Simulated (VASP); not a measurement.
Level of theory: PBE GGA, VASP's PBE PAW potentials (set 64) (plane waves; VASP).

VASP input:

File POSCAR:
```
SiC
1
    0.0000000000     2.1449995102     2.1449995102
    2.1449995102     0.0000000000     2.1449995102
    2.1449995102     2.1449995102     0.0000000000
Si C
1 1
Direct
  0.0000000000   0.0000000000   0.0000000000
  0.2500000000   0.2500000000   0.2500000000
```

**INCAR**
```
SYSTEM = SiC
PREC = Accurate
ENCUT = 520
EDIFF = 1E-6
NELM = 100
ALGO = Normal
LREAL = .FALSE.
LASPH = .TRUE.
ISMEAR = 0
SIGMA = 0.05
GGA = PE
LWAVE = .TRUE.
LCHARG = .FALSE.
```

### KPOINTS
```
Automatic mesh
0
Gamma
8 8 8
0 0 0
```

POTCAR, in this order: Si C (PBE.64 set). Program: vasp_std.

Output

OSZICAR:
```
       N       E                     dE             d eps       ncg     rms          rms(c)
DAV:   1     0.364895830004E+01    0.36490E+01   -0.42718E+03   488   0.851E+02
DAV:   2    -0.166885481168E+02   -0.20338E+02   -0.19134E+02   704   0.108E+02
DAV:   3    -0.169948944401E+02   -0.30635E+00   -0.30635E+00   520   0.161E+01
DAV:   4    -0.169958660003E+02   -0.97156E-03   -0.97156E-03   744   0.972E-01
DAV:   5    -0.169958664422E+02   -0.44188E-06   -0.44188E-06   512   0.156E-02    0.932E+00
DAV:   6    -0.150815936799E+02    0.19143E+01   -0.77056E+00   480   0.161E+01    0.414E+00
DAV:   7    -0.150116970086E+02    0.69897E-01   -0.41200E-01   728   0.449E+00    0.187E+00
DAV:   8    -0.150035750878E+02    0.81219E-02   -0.19558E-02   472   0.129E+00    0.158E-01
DAV:   9    -0.150038616316E+02   -0.28654E-03   -0.69623E-04   680   0.235E-01    0.105E-01
DAV:  10    -0.150039646566E+02   -0.10302E-03   -0.18392E-04   632   0.111E-01    0.219E-02
DAV:  11    -0.150039655084E+02   -0.85178E-06   -0.32565E-05   568   0.362E-02    0.502E-03
DAV:  12    -0.150039657199E+02   -0.21157E-06   -0.12213E-06   432   0.879E-03
   1 F= -.15003966E+02 E0= -.15003966E+02  d E =-.288053E-19
```

### OUTCAR
```
------------------------ aborting loop because EDIFF is reached ----------------------------------------
  FORCE on cell =-STRESS in cart. coord.  units (eV):
  Direction    XX          YY          ZZ          XY          YZ          ZX
  --------------------------------------------------------------------------------------
  Total        1.8279854      1.8279854      1.8279854      0.0000000      0.0000000     -0.0000000
  in kB      148.3787534    148.3787534    148.3787534      0.0000000      0.0000000     -0.0000000
  external PRESSURE =     148.3787534 kB  Pullay stress =       0.0000000 kB
  volume of cell :       19.74
      direct lattice vectors                 reciprocal lattice vectors
     0.000000000  2.144999510  2.144999510    -0.233100286  0.233100286  0.233100286
     2.144999510  0.000000000  2.144999510     0.233100286 -0.233100286  0.233100286
     2.144999510  2.144999510  0.000000000     0.233100286  0.233100286 -0.233100286
  FREE ENERGIE OF THE ION-ELECTRON SYSTEM (eV)
  ---------------------------------------------------
  free  energy   TOTEN  =       -15.0039657199 eV

  energy  without entropy=      -15.0039657199  energy(sigma->0) =      -15.00396572
```
(Selected blocks of OUTCAR.)

The compound is SiC in the zinc blende structure. The cell is compressed, not relaxed at this level, as the large positive pressure shows.
